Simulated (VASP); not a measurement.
# GaSb (F-43m) under biaxial strain in the (111) plane

How do the elastic response and the band edges of GaSb follow biaxial strain in the (111) plane?

Program: VASP 6.6.1. Level of theory: PBEsol; plane waves and PAW (Ga_d, Sb), in the first sound run; inputs show where later runs differ. Results are calculated unless marked as measured.

### Step 1. The starting structure

It takes space group F-43m (No. 216, cubic). The conventional cell has a = 6.096 Å, b = 6.096 Å, c = 6.096 Å, α = 90.00°, β = 90.00°, γ = 90.00°. Nearest to Ga lie 4 Sb at 2.64 Å. Sb has 4 Ga at 2.64 Å nearest. Farther neighbours are not listed.

As a file:

```cif
data_structure
_symmetry_space_group_name_H-M 'P 1'
_symmetry_Int_Tables_number 1
_cell_length_a 4.3105
_cell_length_b 4.3105
_cell_length_c 4.3105
_cell_angle_alpha 60.000
_cell_angle_beta 60.000
_cell_angle_gamma 60.000
_cell_volume 56.63
loop_
_atom_site_label
_atom_site_type_symbol
_atom_site_fract_x
_atom_site_fract_y
_atom_site_fract_z
_atom_site_occupancy
Ga1 Ga 0.00000 0.00000 0.00000 1
Sb2 Sb 0.25000 0.25000 0.25000 1
```

### Step 2. Relax the crystal, PBEsol

The series starts from the cell that this level prefers, so that zero strain is near zero stress.

Level: PBEsol; plane waves and PAW (Ga_d, Sb).

The input, INCAR:

```
SYSTEM = GaSb
PREC = Accurate
ENCUT = 450
EDIFF = 1E-07
NELM = 120
ISMEAR = 0
SIGMA = 0.02
LREAL = .FALSE.
ALGO = Normal
GGA = PS
NBANDS = 15
LASPH = .TRUE.
LORBIT = 11
LWAVE = .FALSE.
LCHARG = .FALSE.
KPAR = 16
IBRION = 2
NSW = 40
ISIF = 3
EDIFFG = -0.005
POTIM = 0.4
```

The input, POSCAR:

```
GaSb
1.0
    0.0000000000      3.0480000000      3.0480000000
    3.0480000000      0.0000000000      3.0480000000
    3.0480000000      3.0480000000      0.0000000000
Ga Sb
1 1
Direct
    0.0000000000      0.0000000000      0.0000000000
    0.2500000000      0.2500000000      0.2500000000
```

The input, KPOINTS:

```
Automatic mesh
0
Gamma
9 9 9
0 0 0
```

The projector-augmented-wave data sets are Ga_d and Sb (PBE family, release 64).

Command:

```console
mpirun -np 16 vasp_std
```

What it wrote:

```text
[banner, memory and clock lines left out]
running   16 mpi-ranks, on    1 nodes
[...]
|                                                                             |
|           W    W    AA    RRRRR   N    N  II  N    N   GGGG   !!!           |
|           W    W   A  A   R    R  NN   N  II  NN   N  G    G  !!!           |
|           W    W  A    A  R    R  N N  N  II  N N  N  G       !!!           |
|           W WW W  AAAAAA  RRRRR   N  N N  II  N  N N  G  GGG   !            |
|           WW  WW  A    A  R   R   N   NN  II  N   NN  G    G                |
|           W    W  A    A  R    R  N    N  II  N    N   GGGG   !!!           |
|                                                                             |
|     For optimal performance we recommend to set                             |
|       NCORE = 2 up to number-of-cores-per-socket                            |
|     NCORE specifies how many cores store one orbital (NPAR=cpu/NCORE).      |
|     This setting can greatly improve the performance of VASP for DFT.       |
[...]
DAV:  13    -0.815028012922E+01    0.19922E-07   -0.42437E-08   910   0.145E-03
   1 F= -.81502801E+01 E0= -.81502785E+01  d E =-.815028E+01
[...]
N       E                     dE             d eps       ncg     rms          rms(c)
DAV:   1    -0.816106315618E+01   -0.10783E-01   -0.13185E-01  1316   0.603E+00    0.575E-01
DAV:   2    -0.815304126665E+01    0.80219E-02   -0.14385E-02  1295   0.220E+00    0.264E-01
DAV:   3    -0.815105582180E+01    0.19854E-02   -0.21951E-03  1330   0.753E-01    0.596E-02
DAV:   4    -0.815084330785E+01    0.21251E-03   -0.23662E-04  1220   0.204E-01    0.201E-02
DAV:   5    -0.815082408184E+01    0.19226E-04   -0.14867E-05  1317   0.457E-02    0.562E-03
DAV:   6    -0.815082352619E+01    0.55566E-06   -0.22602E-06  1323   0.248E-02    0.246E-03
DAV:   7    -0.815082362907E+01   -0.10288E-06   -0.24118E-07  1134   0.556E-03    0.107E-03
DAV:   8    -0.815082367716E+01   -0.48085E-07   -0.26029E-08   721   0.125E-03
   2 F= -.81508237E+01 E0= -.81508002E+01  d E =-.543548E-03
 trial-energy change:   -0.000544  1 .order   -0.000568   -0.001140    0.000003
 step:   0.9969(harm=  0.9973)  dis= 0.00000  next Energy=    -8.150824 (dE=-0.544E-03)
 reached required accuracy - stopping structural energy minimisation
```

Elapsed: 5.8 s, on 16 MPI ranks of Intel Xeon 6975P-C (Granite Rapids), shared host; peak memory 3.1 GiB.

Lines that name or quote the potential files are left out of all logs, and their timing lines are given in words.

OUTCAR, selected parts (step 2):

```text
  Total       -0.0003826     -0.0003826     -0.0003826     -0.0000000     -0.0000000     -0.0000000
  in kB       -0.0107370     -0.0107370     -0.0107370     -0.0000000     -0.0000000     -0.0000000
  external PRESSURE =      -0.0107370 kB  Pullay stress =       0.0000000 kB

 POSITION                                       TOTAL-FORCE (eV/Angst)
 -----------------------------------------------------------------------------------
      3.05625      0.00000      3.05625        -0.000000     -0.000000      0.000000
      1.52813      1.52813      1.52813         0.000000      0.000000     -0.000000
 -----------------------------------------------------------------------------------
    total drift:                                0.000000      0.000000      0.000000

  FREE ENERGIE OF THE ION-ELECTRON SYSTEM (eV)
  ---------------------------------------------------
  free  energy   TOTEN  =        -8.1508236772 eV

  energy  without entropy=       -8.1507766538  energy(sigma->0) =       -8.15080017

 reached required accuracy - stopping structural energy minimisation

[... 3 further parts left out ...]
[key lines of the parts left out:]
E-fermi :   4.7709
```

Numbers from this step:

- energy(sigma→0) of the program: -8.1508 eV
- stress, compression positive: 0.00 along [111], 0.00 across it (mean), GPa
- volume: 57.095 Å³
- ionic steps: 2

### Step 3. Strain along the normal, PBEsol

One member in full: the plane is strained by 1.5 %, and the strain along the normal is moved by secant steps until the normal stress is under 0.012 GPa or five steps are spent; the atoms relax at each step.

This step took 2 runs, each at a new trial strain with the atoms of the one before; the last is shown.

Level: PBEsol; plane waves and PAW (Ga_d, Sb); cell typed or built by script.

INCAR: that of step 2 with these lines changed.

```diff
@@ -15,7 +15,7 @@
 LCHARG = .FALSE.
-KPAR = 16
-IBRION = 2
-NSW = 40
-ISIF = 3
-EDIFFG = -0.005
-POTIM = 0.4
+KPAR = 4
+IBRION = 1
+NSW = 25
+ISIF = 2
+EDIFFG = -0.004
+POTIM = 0.3
```

The input, POSCAR:

```
GaSb
1.0
   -0.0453907490      3.0567056300      3.0567056300
    3.0567056300     -0.0453907490      3.0567056300
    3.0567056300      3.0567056300     -0.0453907490
Ga Sb
1 1
Direct
    0.9989067729      0.9989067729      0.9989067729
    0.2510932271      0.2510932271      0.2510932271
```

KPOINTS is that of step 2.

Command:

```console
mpirun -np 4 vasp_std
```

What it wrote:

```text
[banner, memory and clock lines left out]
running    4 mpi-ranks, on    1 nodes
[...]
[... a notice as in an earlier step ...]

 LDA part: xc-table for (Slater+PW92), standard interpolation
 POSCAR, INCAR and KPOINTS ok, starting setup
[...]
entering main loop
       N       E                     dE             d eps       ncg     rms          rms(c)
DAV:   1     0.756574663844E+02    0.75657E+02   -0.81033E+03  2558   0.133E+03
DAV:   2    -0.248568067875E+01   -0.78143E+02   -0.75604E+02  2942   0.283E+02
DAV:   3    -0.813642090713E+01   -0.56507E+01   -0.56322E+01  3026   0.643E+01
DAV:   4    -0.823632389556E+01   -0.99903E-01   -0.99885E-01  3144   0.964E+00
[...]
DAV:  11    -0.814283883418E+01   -0.10054E-04   -0.12163E-05  2872   0.240E-02    0.445E-03
DAV:  12    -0.814283903674E+01   -0.20255E-06   -0.55868E-07  3341   0.736E-03    0.617E-04
DAV:  13    -0.814283901668E+01    0.20057E-07   -0.34238E-08  2185   0.137E-03
   1 F= -.81428390E+01 E0= -.81428390E+01  d E =-.814284E+01
 BRION: g(F)=  0.768E-07 g(S)=  0.000E+00
 reached required accuracy - stopping structural energy minimisation
```

Run time: 11 s. Hardware: 4 MPI ranks; peak memory 0.79 GiB; 42 s of CPU time.

OUTCAR, selected parts (step 3):

```text
  Total       -0.3980096     -0.3980096     -0.3980096      0.1976477      0.1976477      0.1976477
  in kB      -10.9205996    -10.9205996    -10.9205996      5.4230644      5.4230644      5.4230644
  external PRESSURE =     -10.9205996 kB  Pullay stress =       0.0000000 kB

 POSITION                                       TOTAL-FORCE (eV/Angst)
 -----------------------------------------------------------------------------------
      6.06139      6.06139      6.06139        -0.000665     -0.000665     -0.000665
      1.52364      1.52364      1.52364         0.000665      0.000665      0.000665
 -----------------------------------------------------------------------------------
    total drift:                               -0.000199     -0.000199     -0.000200

  FREE ENERGIE OF THE ION-ELECTRON SYSTEM (eV)
  ---------------------------------------------------
  free  energy   TOTEN  =        -8.1428390167 eV

  energy  without entropy=       -8.1428390167  energy(sigma->0) =       -8.14283902

[... 1 part as in an earlier step ...]

[... 3 further parts left out ...]
[key lines of the parts left out:]
E-fermi :   4.5674
```

Read from the output:

* energy(sigma→0) of the program: -8.1428 eV
* stress, compression positive: -0.01 along [111], -1.63 across it (mean), GPa
* ionic steps: 1

### Step 4. Band edges, HSE06

Short lines in KPOINTS_OPT sample the zone centre along and across the axis, for masses, and the other valleys.

Level: HSE06; plane waves and PAW (Ga_d, Sb); cell typed or built by script.

The input, INCAR:

```
SYSTEM = GaSb
PREC = Accurate
ENCUT = 450
EDIFF = 1E-06
NELM = 100
ISMEAR = 0
SIGMA = 0.02
LREAL = .FALSE.
ALGO = Normal
LHFCALC = .TRUE.
AEXX = 0.25
GGA = PE
HFSCREEN = 0.2
LASPH = .TRUE.
NBANDS = 14
PRECFOCK = Fast
LWAVE = .FALSE.
LCHARG = .FALSE.
KPAR = 4
```

POSCAR is that of step 3.

The input, KPOINTS:

```
Automatic mesh
0
Gamma
4 4 4
0 0 0
```

The input, KPOINTS_OPT:

```
Line mode
6
Line-mode
Reciprocal
  0.00000000   0.00000000   0.00000000
  0.02787896   0.02787896   0.02787896

  0.00000000   0.00000000   0.00000000
 -0.01745542   0.01745542  -0.00000000

  0.31000000   0.31000000   0.00000000
  0.50000000   0.50000000   0.00000000

  0.00000000   0.31000000   0.31000000
  0.00000000   0.50000000   0.50000000

  0.45000000   0.45000000   0.45000000
  0.50000000   0.50000000   0.50000000

  0.45000000   0.00000000   0.00000000
  0.50000000   0.00000000   0.00000000

  0.42500000   0.42500000   0.00000000
  0.42463879   0.44932449   0.02432449

  0.50000000   0.50000000   0.50000000
  0.48254458   0.51745542   0.50000000
```

Command:

```console
mpirun -np 4 vasp_std
```

What it wrote:

```text
[banner, memory and clock lines left out]
running    4 mpi-ranks, on    1 nodes
[...]
LDA part: xc-table for (Slater+PW92), standard interpolation
 found WAVECAR, reading the header
 POSCAR, INCAR and KPOINTS ok, starting setup
[...]
reading WAVECAR
 the WAVECAR file was read successfully
 initial charge from wavefunction
 entering main loop
       N       E                     dE             d eps       ncg     rms          rms(c)
DAV:   1    -0.880070778401E+01   -0.88007E+01   -0.24820E+00   498   0.187E+01    0.182E+01
DAV:   2    -0.880797736711E+01   -0.72696E-02   -0.81923E-02   556   0.375E+00    0.122E+01
DAV:   3    -0.880450123428E+01    0.34761E-02   -0.76233E-03   486   0.140E+00    0.743E+00
DAV:   4    -0.880352150614E+01    0.97973E-03   -0.99794E-04   454   0.383E-01    0.444E+00
DAV:   5    -0.880325654949E+01    0.26496E-03   -0.27120E-04   442   0.130E-01    0.265E+00
DAV:   6    -0.880319004306E+01    0.66506E-04   -0.59110E-05   454   0.632E-02    0.157E+00
DAV:   7    -0.880317122230E+01    0.18821E-04   -0.12000E-05   454   0.316E-02    0.936E-01
DAV:   8    -0.880316716612E+01    0.40562E-05   -0.37108E-06   430   0.159E-02    0.555E-01
DAV:   9    -0.880316759792E+01   -0.43181E-06   -0.14426E-06   412   0.827E-03
   1 F= -.88031676E+01 E0= -.88031676E+01  d E =-.507923E-20
 Start KPOINTS_OPT (optional k-point list driver)
k-point batch [1-13\48]
       N       E                     dE             ncg
DAV:   1    -0.203766030802E+03   -0.10919E+04      364
DAV:   2    -0.151677406281E+04   -0.13130E+04      376
DAV:   3    -0.162633740592E+04   -0.10956E+03      424
DAV:   4    -0.163333701719E+04   -0.69996E+01      392
DAV:   5    -0.163344509031E+04   -0.10807E+00      476
DAV:   6    -0.163344820244E+04   -0.31121E-02      440
DAV:   7    -0.163344824276E+04   -0.40320E-04      458
DAV:   8    -0.163344824349E+04   -0.73352E-06      284
[...]
k-point batch [40-48\48]
       N       E                     dE             ncg
DAV:   1     0.175533059816E+04   -0.47382E+04      268
DAV:   2     0.866420043622E+03   -0.88891E+03      276
DAV:   3     0.804237986096E+03   -0.62182E+02      282
DAV:   4     0.802839662791E+03   -0.13983E+01      342
DAV:   5     0.802806210799E+03   -0.33452E-01      378
DAV:   6     0.802804559067E+03   -0.16517E-02      404
DAV:   7     0.802804540413E+03   -0.18655E-04      366
DAV:   8     0.802804540173E+03   -0.23998E-06      276
```

Elapsed: 2 min, on 4 MPI ranks; peak memory 1.1 GiB.

From OUTCAR (step 4):

```text
  LATTYP: Found a trigonal (rhomboedric) cell.
 ALAT       =     4.3230728582
 COS(alpha) =     0.4850969507

 Subroutine GETGRP returns: Found  6 space group operations
 (whereof  6 operations were pure point group operations)

The static configuration has the point symmetry C_3v.

 Found     13 irreducible k-points:

   k-points           NKPTS =     13   k-points in BZ     NKDIM =     64   number of bands    NBANDS=     14

   dimension x,y,z NGX =    30 NGY =   30 NGZ =   30
   dimension x,y,z NGXF=    60 NGYF=   60 NGZF=   60

   ENCUT  =  450.0 eV  33.07 Ry    5.75 a.u.   7.48  7.48  7.48*2*pi/ulx,y,z

   NELECT =      18.0000    total number of electrons

  exchange ACFDT corr.  =         0.00000000  see jH, gK, PRB 81, 115126

 E-fermi :   4.4989

 k-point     1 :       0.0000    0.0000    0.0000
  band No.  band energies     occupation
    ...
      5     -13.3293      2.00000
      6      -8.1200      2.00000
      7       4.2151      2.00000
      8       4.2151      2.00000
      9       4.3755      2.00000
     10       5.0172      0.00000
     11       7.7225      0.00000
     12       7.7225      0.00000
     13       7.9318      0.00000
     14      10.9680      0.00000

 k-point     2 :       0.2500    0.0000    0.0000
  band No.  band energies     occupation
    ...
      5     -13.3294      2.00000
      6      -7.4679      2.00000
      7       0.0382      2.00000
      8       3.5293      2.00000
      9       3.6372      2.00000
     10       5.8207      0.00000
     11       8.6353      0.00000
     12       8.7460      0.00000
     13      10.2904      0.00000
     14      12.3890      0.00000

 POSITION                                       TOTAL-FORCE (eV/Angst)
 -----------------------------------------------------------------------------------
      6.06139      6.06139      6.06139         0.017018      0.017018      0.017018
      1.52364      1.52364      1.52364        -0.017018     -0.017018     -0.017018
 -----------------------------------------------------------------------------------
    total drift:                                0.000037      0.000029      0.000076

  FREE ENERGIE OF THE ION-ELECTRON SYSTEM (eV)
  ---------------------------------------------------
  free  energy   TOTEN  =        -8.8031675979 eV

  energy  without entropy=       -8.8031675979  energy(sigma->0) =       -8.80316760

[... 1 part as in an earlier step ...]

[... 7 further parts left out ...]
```

This run gave:

| Quantity | Value |
| --- | --- |
| energy(sigma→0) of the program | -8.8032 eV |

### Step 5. The whole series

Hybrid runs start from orbitals of a short PBEsol run, not shown.

The other members went through these steps as far as the tables show, with the same cutoff and, step by step, the same mesh; 35 runs are not shown. The session took 1.6 core hours (wall time by ranks) on a shared machine.

```tsv
in-plane strain (%)	strain along the normal (%)	in-plane stress, tension positive (GPa)	energy above the unstrained row (meV/atom)
-2.000	0.974	-2.527	9.018
-1.500	0.723	-1.856	5.041
-1.000	0.468	-1.205	2.247
-0.500	0.225	-0.572	0.584
0	0.000	0.002	0.000
0.500	-0.275	0.533	0.364
1.000	-0.500	1.094	1.732
1.500	-0.728	1.634	4.080
2.000	-0.972	2.139	7.388
```

Slopes at zero strain, from cubics through all rows: strain ratio -0.486, stress over strain 114 GPa.

Band edges at HSE06, counted from the valence-band top at Γ, with one row partly withheld:

```tsv
in-plane strain (%)	gap (eV)	conduction band at Γ (eV)	Δ or X valley along z (eV)	Δ or X valley along x (eV)	L valley along [111] (eV)	L valley along [-111] (eV)	second valence level below the top (eV)	third valence level below the top (eV)
-2.000	1.006	1.062	1.314	1.314	1.423	1.006	0.000	0.288
-1.500	1.040	1.043	1.365	1.365	1.347	1.040	0.000	0.208
-1.000	1.017	1.017	1.411	1.411	1.272	1.073	0.000	0.132
-0.500	0.982	0.982	1.449	1.449	?	1.101	0.000	0.063
0	0.940	0.940	1.481	1.481	1.126	1.126	0.000	0.000
0.500	0.835	0.835	1.444	1.444	0.985	1.089	0.066	0.066
1.000	0.735	0.735	1.414	1.414	0.863	1.057	0.117	0.117
1.500	0.641	0.641	1.386	1.386	0.749	1.031	0.160	0.160
2.000	0.553	0.555	1.358	1.358	0.638	1.009	0.200	0.200
```

Conduction masses, in electron masses:

```tsv
in-plane strain (%)	conduction mass at Γ, along the axis	conduction mass at Γ, across it	L [111] mass, longitudinal	L [111] mass, transverse along [1-10]
-2.000	0.047	0.058	1.659	0.098
-1.500	0.047	0.054	1.625	0.097
-1.000	0.047	0.051	1.632	0.096
-0.500	0.046	0.047	1.625	0.095
0	0.044	0.044	1.602	0.093
0.500	0.043	0.042	1.586	0.092
1.000	0.040	0.039	1.543	0.091
1.500	0.038	0.037	1.496	0.090
2.000	0.036	0.035	1.491	0.089
```

### Step 6. Working out the slope

The quantity to fit is the splitting of the L valleys ([111] less [-111]) at HSE06: 0.417, 0.307, 0.200, 0.000, -0.103, -0.194, -0.282, -0.371 eV in the rows shown.

Fitting a parabola to the 8 known rows (d: strain along the axis less the strain across it, in %) gives E = 0.002704 d² + 0.1325 d − 9.54e-4 in eV; the residuals are 6.6e-4 eV r.m.s.

For the withheld row, d = 0.7253, the fit gives 0.0965 eV.

### Step 7. Checking the prediction

The calculation gives 0.0976 eV, so the prediction is 0.0011 eV too low, within twice the residual of the fit.

The splitting is Ξu times 8/9 of d, with d as a fraction, so the linear term gives Ξu = 14.9 eV.

### Step 8. What came out

| Quantity | Value |
| --- | --- |
| ratio of normal to in-plane strain | -0.486 |
| biaxial modulus | 114 GPa |
| gap of the unstrained cell, HSE06 | 0.94 eV |
| shear deformation potential Ξu of the L valleys | 14.9 eV |
| error of the predicted row | -1.1 meV |

In words: As a check, the curvature of the energy gives 112 GPa for the same modulus (energy per volume = M × strain²), 2 % from the slope of the stress. At HSE06 the lowest conduction valley is in turn L, Γ from the first row to the last, and the gap runs between 0.55 and 1.04 eV. The gap at PBEsol is under 0.05 eV in some or all rows and is left out; the elastic columns come from such cells and can be uneven. Hole masses are left out throughout, since the top bands are degenerate or cross in many series; of conduction masses, those of the Γ, L and (for Si and Ge under (001) strain) Δ valleys are kept where they change by under an eighth between rows. HSE06 ran on a coarser mesh than the semilocal levels. Spin-orbit coupling is left out at HSE06, so the valence splittings there lack it. Δ or X levels are the lowest on their line, refined by a parabola unless they lie at X; the gap is read from all points sampled and can differ from the lowest valley by some meV, or by tens of meV where strain moves the valence top off Γ. Temperature, zero-point motion and excitons are left out.

[Lines on the potential files, build, host, timing and source positions are cut from VASP's logs without a mark.]

[Logs are printed without paths, hosts, clocks, repeated set-up lines and the standing remarks that a program may print on its own settings, such as how far it seeks lower states.]

[Hosts, paths, dates, database ids (printed as entryN), source tags and the programs' standing remarks are cut or masked in the printed files.]

[In band tables of VASP the shares of atoms and orbitals are scaled to a sum of 1 inside the atoms' spheres.]
